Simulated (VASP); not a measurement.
These are vdW-DF2, VASP's PBE PAW potentials (set 64) (plane waves; VASP 6.6.1) values and carry that method's errors.

The input files of a VASP run:

**KPOINTS**
```
Automatic mesh
0
Gamma
7 7 7
0 0 0
```

### INCAR
```
SYSTEM = Mg2Sn
PREC = Accurate
ENCUT = 520
EDIFF = 1E-6
NELM = 100
ALGO = Normal
LREAL = .FALSE.
LASPH = .TRUE.
ISMEAR = 1
SIGMA = 0.1
GGA = ML
ZAB_VDW = -1.8867
LUSE_VDW = .TRUE.
AGGAC = 0.0
LMAXMIX = 4
LWAVE = .FALSE.
LCHARG = .FALSE.
IBRION = 2
ISIF = 3
NSW = 60
EDIFFG = -0.02
```

### POSCAR
```
Mg2Sn
1
    0.0000000000     3.3722823566     3.3722823566
    3.3722823566     0.0000000000     3.3722823566
    3.3722823566     3.3722823566    -0.0000000000
Mg Sn
2 1
Direct
  0.2500000000   0.2500000000   0.2500000000
  0.7500000000   0.7500000000   0.7500000000
  0.0000000000   0.0000000000   0.0000000000
```

POTCAR, in this order: Mg Sn_d (PBE.64 set). Program: vasp_std.

Energy and stress use the plane-wave basis of the starting cell. Unless said otherwise, spin-orbit coupling is left out, though it shifts the bands of the heavy elements here.

Question: Predict the energy per atom (σ→0), volume per atom, band gap (on the k-mesh).

Answer: 
* **energy per atom (σ→0)**: -0.114 eV/atom
* **band gap (on the k-mesh)**: none (metal, semimetal or under 0.01 eV)
* **volume per atom**: 27.55 Å³/atom

### OSZICAR
```
...
DAV:   1    -0.348521474536E+00   -0.61422E-02   -0.12416E-01   645   0.589E+00    0.393E-01
DAV:   2    -0.343707495004E+00    0.48140E-02   -0.93624E-03   645   0.160E+00    0.175E-01
DAV:   3    -0.342740510626E+00    0.96698E-03   -0.26633E-03   640   0.817E-01    0.334E-02
DAV:   4    -0.342660279448E+00    0.80231E-04   -0.12290E-04   579   0.112E-01    0.991E-03
DAV:   5    -0.342650363355E+00    0.99161E-05   -0.86811E-06   766   0.274E-02    0.394E-03
DAV:   6    -0.342644795828E+00    0.55675E-05   -0.31470E-06   520   0.285E-02    0.138E-03
DAV:   7    -0.342644016368E+00    0.77946E-06   -0.14540E-07   270   0.458E-03
   3 F= -.34264402E+00 E0= -.34249168E+00  d E =-.516446E-01
```

The compound is Mg2Sn in the antifluorite structure. This run relaxes it. Symmetry was kept, so distortions that lower it aren't found. The start is the result of an earlier pass.
